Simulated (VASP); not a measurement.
Level of theory: PBE GGA, VASP's PBE PAW potentials (set 64) (plane waves; VASP).

Input for VASP

KPOINTS:
```
Automatic mesh
0
G
  9 9 1
0 0 0
```

**POSCAR**
```
TaC(100) slab
1
    3.1668175618     0.0000000000     0.0000000000
    0.0000000000     3.1668175618     0.0000000000
    0.0000000000     0.0000000000    32.9766371673
Ta C
8 8
Direct
  0.0000000000   0.5000000000   0.2659182921
  0.5000000000   1.0000000000   0.3306248255
  1.0000000000   0.5000000000   0.3976012798
  0.5000000000   0.0000000000   0.4668490622
  0.0000000000   0.5000000000   0.5331509378
  0.5000000000   0.0000000000   0.6023987202
  0.0000000000   0.5000000000   0.6693751745
  0.5000000000   0.0000000000   0.7340817079
  0.0000000000   0.5000000000   0.3294780947
  0.5000000000   0.0000000000   0.2599216902
  0.0000000000   0.5000000000   0.4652997347
  0.5000000000   1.0000000000   0.3981972900
  0.0000000000   0.5000000000   0.6018027100
  0.5000000000   1.0000000000   0.5347002653
  0.0000000000   0.5000000000   0.7400783098
  0.5000000000   0.0000000000   0.6705219053
```

INCAR:
```
ALGO  =  Normal
DIPOL  =  0.5 0.5 0.5
EDIFF  =  1E-6
ENCUT  =  450
GGA  =  PE
IDIPOL  =  3
ISMEAR  =  1
LASPH  =  .TRUE.
LCHARG  =  .FALSE.
LDIPOL  =  .TRUE.
LMAXMIX  =  6
LORBIT  =  11
LREAL  =  .FALSE.
LVHAR  =  .TRUE.
LWAVE  =  .FALSE.
NELM  =  100
NELMIN  =  4
PREC  =  Normal
SIGMA  =  0.1
SYSTEM  =  TaC(100) slab
```

POTCAR, in this order: Ta_pv C (PBE.64 set). Program: vasp_std. Read from the step before: WAVECAR.

Unless said otherwise, spin-orbit coupling is left out, though it shifts the bands of the heavy elements here.

Task: Estimate the energy per atom (σ→0), band gap (on the k-mesh).

Result: 
```
Item                                                        Result
------------------------  ----------------------------------------
energy per atom (σ→0)                              -10.978 eV/atom
band gap (on the k-mesh)  none (metal, semimetal or under 0.01 eV)
```

File OSZICAR:
```
       N       E                     dE             d eps       ncg     rms          rms(c)
DAV:   1    -0.175651602282E+03   -0.17565E+03   -0.18289E-03  2832   0.197E-01    0.657E-02
DAV:   2    -0.175660199033E+03   -0.85968E-02   -0.61289E-02  3032   0.973E-01    0.345E-01
DAV:   3    -0.175651317492E+03    0.88815E-02   -0.49327E-02  3144   0.898E-01    0.553E-02
DAV:   4    -0.175651177596E+03    0.13990E-03   -0.11592E-03  2752   0.160E-01    0.996E-03
DAV:   5    -0.175651184997E+03   -0.74011E-05   -0.96345E-05  2680   0.329E-02    0.379E-03
DAV:   6    -0.175651185055E+03   -0.57846E-07   -0.44347E-06  2288   0.767E-03
   1 F= -.17565119E+03 E0= -.17564585E+03  d E =-.160031E-01
```

The cell is a thin slab with vacuum, built from TaC (rock salt): (100) face.
